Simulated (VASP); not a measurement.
# TiRuN2 (P4/mmm) in VASP: notebook, part 2 of 2

VASP 6.6.1. The steps go on from the part before.

## Step 5: Relaxation of cell and atoms, PBE

This run uses another cell than the first one, of 10.92 Å³/atom, 0.964 times its volume.

INCAR

```
PREC     = Normal         # precision mode
ENCUT    = 520            # plane-wave cutoff, eV
EDIFF    = 1E-4           # SCF threshold, eV
ISMEAR   = 0              # smearing method
SIGMA    = 0.15           # smearing width, eV
LREAL    = False          # projectors in reciprocal space
LASPH    = True           # aspherical terms in the spheres
NELM     = 60             # most SCF steps
ALGO     = Fast           # electronic algorithm
ISIF     = 3              # what is computed and relaxed
LWAVE    = False          # write WAVECAR
LCHARG   = False          # write CHGCAR
GGA      = PE             # functional
IBRION   = 2              # ionic algorithm
NSW      = 24             # ionic steps
EDIFFG   = -0.08          # ionic threshold
```

KPOINTS

```
Automatic mesh
0
Gamma
  5 5 4
```

POSCAR

```
TiRuN2
1.0
    3.3958589000      0.0000000000      0.0000000000
   -1.6979294500      2.9409000800      0.0000000000
    0.0000000000      0.0000000000      4.3746275100
Ti Ru N
1 1 2
Direct
    0.0000000000      0.0000000000      0.0000000000
    0.0000000000      0.0000000000      0.5000000000
    0.3333333300      0.6666666700      0.2103273900
    0.6666666700      0.3333333300      0.7896726100
```

Started as:

```
$ cat potpaw_PBE.64/Ti_sv/POTCAR potpaw_PBE.64/Ru_pv/POTCAR potpaw_PBE.64/N/POTCAR > POTCAR
$ mpirun -np 1 vasp_std > vasp.out
```

Wall time 58 s (1 thread of Intel Xeon 6975P-C (Granite Rapids), shared host); peak memory 0.14 GiB.

Results (log left out):

```yaml
Free_energy: -35.6076 eV
Relaxed_volume: 9.76 Å³/atom
Relaxed_cell: a = 2.914 Å, b = 2.914 Å, c = 5.308 Å, α = 90.00°, β = 90.00°, γ = 120.00°
Space_group_after_relaxing_to_0.05_Å: P-3m1 (No. 164)
Energy_gained_by_relaxing: 608.7 meV/atom
Ionic_steps: 11
Pressure_after_relaxing: 0.3 GPa
Largest_force_after_relaxing: 0.039 eV/Å
Band_gap_on_the_k_mesh: none (metal or under the smearing width)
```

Forces on the atoms (eV/Å):
```
Ti   0.000  0.000  0.000
Ru   0.000  0.000  0.000
N    0.000  0.000 -0.039
N    0.000  0.000  0.039
```

The path:
| step | energy change (eV) | largest force (eV/Å) | pressure (GPa) | volume (Å³) |
| --- | --- | --- | --- | --- |
| 1 | 0.0000 | 2.5287 | -1.06 | 43.69 |
| 2 | -2.0954 | 0.4327 | -13.56 | 42.39 |
| 3 | -2.2758 | 0.0587 | -14.62 | 41.81 |
| 4 | -2.1568 | 0.8696 | -12.60 | 40.39 |
| 5 | -2.3089 | 0.1254 | -14.77 | 41.59 |
| 6 | -2.1032 | 0.4164 | 33.80 | 35.65 |
| 7 | -2.4293 | 0.2038 | 0.10 | 39.19 |
| 8 | -2.4296 | 0.1952 | 0.09 | 39.15 |
| 9 | -2.3530 | 0.2895 | 15.34 | 37.37 |
| 10 | -2.4295 | 0.2070 | 0.77 | 39.10 |
| 11 | -2.4348 | 0.0392 | 0.32 | 39.03 |

Final structure:
```
Ti Ru N
1.0
     2.91396    0.00000    0.00000
    -1.45698    2.52357    0.00000
     0.00000    0.00000    5.30765
Ti Ru N
1 1 2
Direct
  0.00000 0.00000 0.00000
  0.00000 0.00000 0.50000
  0.33333 0.66667 0.24604
  0.66667 0.33333 0.75396
```

Levels at points of the mesh, in eV from the Fermi level:
| k point | band 15 | band 16 | band 17 | band 18 | band 19 | band 20 | band 21 | band 22 |
| --- | --- | --- | --- | --- | --- | --- | --- | --- |
| (0.00, 0.00, 0.00) | -2.16 | -2.16 | -1.68 | -1.68 | -0.67 | -0.67 | 1.80 | 1.80 |
| (0.00, 0.00, 0.50) | -3.60 | -1.90 | -1.90 | -1.61 | 0.72 | 1.04 | 1.04 | 2.06 |

Caveat: the k mesh is coarse (spacing up to 0.43 Å⁻¹), so the values aren't converged; the relaxation stopped at a loose force limit of 0.08 eV/Å, so its end isn't a converged minimum.

## Step 6: Relaxation of cell and atoms, PBE

This run uses another cell than the first one, of 11.62 Å³/atom, 1.026 times its volume.

INCAR is that of step 5.

KPOINTS

```
Automatic mesh
0
Gamma
  6 6 6
```

POSCAR

```
TiRuN2
1.0
    1.5300000000      0.8833459100      5.7333333300
   -1.5300000000      0.8833459100      5.7333333300
    0.0000000000     -1.7666918200      5.7333333300
Ti Ru N
1 1 2
Direct
    0.5000000000      0.5000000000      0.5000000000
    0.0000000000      0.0000000000      0.0000000000
    0.8880000000      0.8880000000      0.8880000000
    0.1120000000      0.1120000000      0.1120000000
```

Potentials or basis: VASP PAW PBE potentials, release 64 (Ti_sv, Ru_pv, N).

Started as:

```
$ cat potpaw_PBE.64/Ti_sv/POTCAR potpaw_PBE.64/Ru_pv/POTCAR potpaw_PBE.64/N/POTCAR > POTCAR
$ mpirun -np 1 vasp_std > vasp.out
```

OUTCAR:

```text
PREC = Normal
   ENCUT = 520
   EDIFF = 1E-4
   ISMEAR = 0
   LREAL = False
   LASPH = True
   NELM = 60
   ISIF = 3
   GGA = PE
   IBRION = 2
   NSW = 24
   EDIFFG = -0.08

 ion  position               nearest neighbor table
   1  0.500  0.500  0.500-   4 2.00   3 2.00   4 2.00   4 2.00   3 2.00   3 2.00
   2  0.000  0.000  0.000-   3 1.93   4 1.93
   3  0.888  0.888  0.888-   2 1.93   1 2.00   1 2.00   1 2.00
   4  0.112  0.112  0.112-   2 1.93   1 2.00   1 2.00   1 2.00

  LATTYP: Found a trigonal (rhomboedric) cell.
 ALAT       =     5.9993592216
 COS(alpha) =     0.8699222182

  Lattice vectors:

 A1 = (   1.5300000000,   0.8833459100,   5.7333333300)
 A2 = (  -1.5300000000,   0.8833459100,   5.7333333300)
 A3 = (   0.0000000000,  -1.7666918200,   5.7333333300)

Analysis of symmetry for initial positions (statically):
=====================================================================
 Subroutine PRICEL returns:
 Original cell was already a primitive cell.

 Routine SETGRP: Setting up the symmetry group for a
 trigonal (rhombohedral) supercell.

 Subroutine GETGRP returns: Found 12 space group operations
 (whereof 12 operations were pure point group operations)
 out of a pool of 12 trial point group operations.

The static configuration has the point symmetry D_3d.

Analysis of symmetry for dynamics (positions and initial velocities):
=====================================================================
 Subroutine PRICEL returns:
 Original cell was already a primitive cell.

 Routine SETGRP: Setting up the symmetry group for a
 trigonal (rhombohedral) supercell.

 Subroutine GETGRP returns: Found 12 space group operations
 (whereof 12 operations were pure point group operations)
 out of a pool of 12 trial point group operations.

The dynamic configuration has the point symmetry D_3d.

 Subroutine INISYM returns: Found 12 space group operations
 (whereof 12 operations are pure point group operations),
 and found     1 'primitive' translations

----------------------------------------------------------------------------------------

                                     Primitive cell

  volume of cell :      46.4923

  direct lattice vectors                    reciprocal lattice vectors
     1.530000000  0.883345910  5.733333330     0.326797386  0.188676559  0.058139535
    -1.530000000  0.883345910  5.733333330    -0.326797386  0.188676559  0.058139535
     0.000000000 -1.766691820  5.733333330     0.000000000 -0.377353118  0.058139535

  length of vectors
     5.999359222  5.999359222  5.999359221     0.381805684  0.381805684  0.381805685

  position of ions in fractional coordinates (direct lattice)
     0.500000000  0.500000000  0.500000000
     0.000000000  0.000000000  0.000000000
     0.888000000  0.888000000  0.888000000
     0.112000000  0.112000000  0.112000000

  ion indices of the primitive-cell ions
   primitive index   ion index
                 1           1
                 2           2
                 3           3
                 4           4

----------------------------------------------------------------------------------------

 KPOINTS: Automatic mesh

Automatic generation of k-mesh.
[... 49 lines left out ...]
   number of dos      NEDOS =    301   number of ions     NIONS =      4
   total plane-waves  NPLWV =  46656
   dimension x,y,z NGX =    36 NGY =   36 NGZ =   36
   dimension x,y,z NGXF=    72 NGYF=   72 NGZF=   72
   ions per type =               1   1   2
   NGX,Y,Z   is equivalent  to a cutoff of   9.98,  9.98,  9.98 a.u.
   NGXF,Y,Z  is equivalent  to a cutoff of  19.95, 19.95, 19.95 a.u.
 SYSTEM =  unknown system
   PREC   = normal    normal or accurate (medium, high low for compatibility)
   ISTART =      0    job   : 0-new  1-cont  2-samecut
   ICHARG =      2    charge: 1-file 2-atom 10-const
   ISPIN  =      1    spin polarized calculation?
   LNONCOLLINEAR =      F non collinear calculations
   LSORBIT =      F    spin-orbit coupling
   LASPH  =      T    aspherical Exc in radial PAW
   ENCUT  =  520.0 eV  38.22 Ry    6.18 a.u.  11.15 11.15 11.15*2*pi/ulx,y,z
   NELM   =     60;   NELMIN=  2; NELMDL= -5     # of ELM steps
   EDIFF  = 0.1E-03   stopping-criterion for ELM
   LREAL  =      F    real-space projection
   EDIFFG = -.8E-01   stopping-criterion for IOM
   NSW    =     24    number of steps for IOM
   IBRION =      2    ionic relax: 0-MD 1-quasi-New 2-CG
   NFREE  =      1    steps in history (QN), initial steepest desc. (CG)
   ISIF   =      3    stress and relaxation
   ISYM   =      2    0-nonsym 1-usesym 2-fastsym
   POTIM  = 0.5000    time-step for ionic-motion
   TEBEG  =    0.0;   TEEND  =   0.0 temperature during run
   PSTRESS=    0.0 pullay stress
   NELECT =      36.0000    total number of electrons
   NUPDOWN=      -1.0000    fix difference up-down
   EMIN   =  10.00;   EMAX   =-10.00  energy-range for DOS
   EFERMI =   0.00;   METHOD = LEGACY
   ISMEAR =     0;   SIGMA  =   0.15  broadening in eV -4-tet -1-fermi 0-gaus
   EFERMI_NEDOS =   21; number of points for ismear=-14 and -15
   IALGO  =     68    algorithm
   IMIX   =      4    mixing-type and parameters
     AMIX     =   0.40;   BMIX     =  1.00
     AMIX_MAG =   1.60;   BMIX_MAG =  1.00
  volume/ion in A,a.u.               =      11.62        78.44
  Fermi-wavevector in a.u.,A,eV,Ry     =   1.503311  2.840845 30.748395  2.259943
  Thomas-Fermi vector in A             =   2.614438
   LORBIT       =      0    0 simple, 1 ext, 2 COOP (PROOUT), +10 PAW based schemes
   GGA     = PE    functional components
   LHFCALC =     F    Hartree Fock is set to
   AEXX    =    0.0000 exact exchange contribution
   IVDW    =     0    specifies the selected vdW correction
   LEPSILON=     F    determine dielectric tensor
   LRPA    =     F    only Hartree local field effects (RPA)
 conjugate gradient relaxation of ions
 non-spin polarized calculation
 RMM-DIIS sequential band-by-band and
 Gauss-broadening in eV      SIGMA  =   0.15
  energy-cutoff  :      520.00
  volume of cell :       46.49
 maximum number of plane-waves:      1269
   NGX = 23   NGY = 23   NGZ = 23

--------------------------------------- Ionic step        1  -------------------------------------------

 number of electron      35.9999996 magnetization

 Free energy of the ion-electron system (eV)
  ---------------------------------------------------
  ext. energy  EPLUGINS =         0.00000000
  ---------------------------------------------------
  free energy    TOTEN  =       -34.74946736 eV

  energy without entropy =      -34.69241739  energy(sigma->0) =      -34.72094237

------------------------ aborting loop because EDIFF is reached ----------------------------------------

  FORCE on cell =-STRESS in cart. coord.  units (eV):
  Direction    XX          YY          ZZ          XY          YZ          ZX
  --------------------------------------------------------------------------------------
  -------------------------------------------------------------------------------------
  Total        1.3147963      1.3147963      1.9034479     -0.0000000      0.0000000      0.0000000
  in kB       45.3094064     45.3094062     65.5950251     -0.0000000      0.0000000      0.0000000
  external PRESSURE =      52.0712792 kB  Pullay stress =       0.0000000 kB
[... 253 lines left out ...]
--------------------------------------- Ionic step        8  -------------------------------------------

 number of electron      36.0000011 magnetization

 Free energy of the ion-electron system (eV)
  ---------------------------------------------------
  ext. energy  EPLUGINS =         0.00000000
  ---------------------------------------------------
  free energy    TOTEN  =       -35.02738966 eV

  energy without entropy =      -34.96191226  energy(sigma->0) =      -34.99465096

 E-fermi :   8.1909     XC(G=0): -12.2445

 val. band max:        8.1813412051   @ k =   0.5000   0.1667   0.0000
 cond. band min:       8.1926571323   @ k =   0.3333   0.3333   0.1667
 fundamental gap:      0.0113159273
 Fermi energy:         8.1909305636

 k-point     1 :       0.0000    0.0000    0.0000
  band No.  band energies     occupation
      1     -49.0408      2.00000
      2     -35.1744      2.00000
      3     -34.4469      2.00000
      4     -34.4469      2.00000
      5     -25.3687      2.00000
      6     -25.0491      2.00000
[... 589 lines left out ...]
     21      10.6534      0.00000
     22      11.0685      0.00000

 [... further k-points ...]

------------------------ aborting loop because EDIFF is reached ----------------------------------------

  FORCE on cell =-STRESS in cart. coord.  units (eV):
  Direction    XX          YY          ZZ          XY          YZ          ZX
  --------------------------------------------------------------------------------------
  -------------------------------------------------------------------------------------
  Total       -0.0140234     -0.0140234     -0.0620616      0.0000000     -0.0000000      0.0000000
  in kB       -0.4848339     -0.4848338     -2.1456693      0.0000000     -0.0000000      0.0000000
  external PRESSURE =      -1.0384457 kB  Pullay stress =       0.0000000 kB
[... 19 lines left out ...]
  FREE ENERGIE OF THE ION-ELECTRON SYSTEM (eV)
  ---------------------------------------------------
  free  energy   TOTEN  =       -35.0273896645 eV

  energy  without entropy=      -34.9619122616  energy(sigma->0) =      -34.99465096

 reached required accuracy - stopping structural energy minimisation
```

Run time: 2.2 min. Hardware: 1 thread of Intel Xeon 6975P-C (Granite Rapids), shared host; peak memory 0.24 GiB.

What came out:

* Free energy: -35.0274 eV
* Relaxed volume: 11.59 Å³/atom
* Relaxed cell: a = 6.283 Å, b = 6.283 Å, c = 6.283 Å, α = 27.39°, β = 27.39°, γ = 27.39°
* Space group after relaxing (to 0.05 Å): R-3m (No. 166)
* Energy gained by relaxing: 69.5 meV/atom
* Ionic steps: 8
* Pressure after relaxing: -0.1 GPa
* Band gap on the k mesh: none (metal or under the smearing width)

The path:
```csv
step,energy change (eV),largest force (eV/Å),pressure (GPa),volume (Å³)
1,0.0000,2.0415,5.21,46.49
2,-0.1318,0.6953,-5.18,49.08
3,-0.1649,0.1427,-2.95,48.26
4,-0.2466,0.0501,-1.96,47.40
5,-0.2709,0.3562,-0.34,46.24
6,-0.2746,0.2665,-0.88,46.57
7,-0.2754,0.2659,0.44,46.14
8,-0.2779,0.0002,-0.10,46.34
```

Final structure:
```cif
data_structure
_symmetry_space_group_name_H-M 'P 1'
_symmetry_Int_Tables_number 1
_cell_length_a 6.2834
_cell_length_b 6.2834
_cell_length_c 6.2834
_cell_angle_alpha 27.392
_cell_angle_beta 27.392
_cell_angle_gamma 27.392
_cell_volume 46.34
loop_
_atom_site_label
_atom_site_type_symbol
_atom_site_fract_x
_atom_site_fract_y
_atom_site_fract_z
_atom_site_occupancy
Ti1 Ti 0.50000 0.50000 0.50000 1
Ru1 Ru 0.00000 0.00000 0.00000 1
N1 N 0.89471 0.89471 0.89471 1
N2 N 0.10529 0.10529 0.10529 1
```

Caveat: the k mesh is coarse (spacing up to 0.40 Å⁻¹), so the values aren't converged; the relaxation stopped at a loose force limit of 0.08 eV/Å, so its end isn't a converged minimum.

## Step 7: Summary

| k mesh | gap on the mesh (eV) | pressure (GPa) | relaxed volume (Å³/atom) | largest force (eV/Å) |
| --- | --- | --- | --- | --- |
| 6 × 6 × 3 | none | 0.0 | 9.36 | 0.04 |
| 6 × 6 × 6 | none | -0.1 | 11.59 | - |
| 5 × 5 × 3 | none | 0.1 | 10.77 | 0.03 |
| 5 × 5 × 4 | none | 0.3 | 9.76 | 0.04 |

Alike in all rows: task relaxation of cell and atoms; level PBE; potentials or basis VASP PAW PBE potentials, release 64 (Ti_sv, Ru_pv, N); no spin polarisation; cell relaxed; cutoff (eV) 520; smearing gaussian 0.15 eV; the mesh is coarse, so values aren't converged.

Caveats: all runs use coarse meshes; the relaxation stopped at a loose force limit of 0.08 eV/Å, so its end isn't a converged minimum; the volume moved by over 15 % at a fixed basis, so the end points are rough (some runs).

Absolute energies hang on the potentials; compare differences alone.
